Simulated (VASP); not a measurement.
Na2S (antifluorite), at 0.96 of the tabulated volume:

```xyz
3
Lattice="0.0000 3.2258 3.2258 3.2258 0.0000 3.2258 3.2258 3.2258 0.0000" Properties=species:S:1:pos:R:3 pbc="T T T"
Na     1.6129     1.6129     1.6129
Na     4.8387     4.8387     4.8387
S      0.0000     0.0000     0.0000
```

The lowest empty band near Γ, direction [110], from mBJ (TB09) with spin-orbit coupling in VASP (PAW); its two spin partners are averaged. The gap over the points computed is 5.01 eV, and the next band on that side lies 4.48 eV away at the edge.

Numerical set-up: 400 eV cut-off, 7×7×7 Γ-centred mesh, Gaussian smearing of 0.050 eV, potentials Na_pv S.

```
distance from the edge in k (1/Å)  distance in energy (meV)
---------------------------------  ------------------------
0.025                                                   5.5
0.035                                                  10.7
0.050                                                  21.7
0.070                                                  42.3
```

Q: Fit E(1 + αE) = ħ²k²/2m* (ħ²/2m0 = 3.810 eV Å²) and predict the row at 0.095 1/Å.

A: The rows don't resolve α, so a parabola serves: the electron mass is m* = 0.441 m0, and so 78.1 meV. The run gave 77.3 meV, -0.8 meV from the fit.

Left out are points under 3 meV from the edge, since the levels carry 0.1 meV, and points farther than half the way to the next band.

The compound is Na2S in the antifluorite structure. The cell was not relaxed at this level.
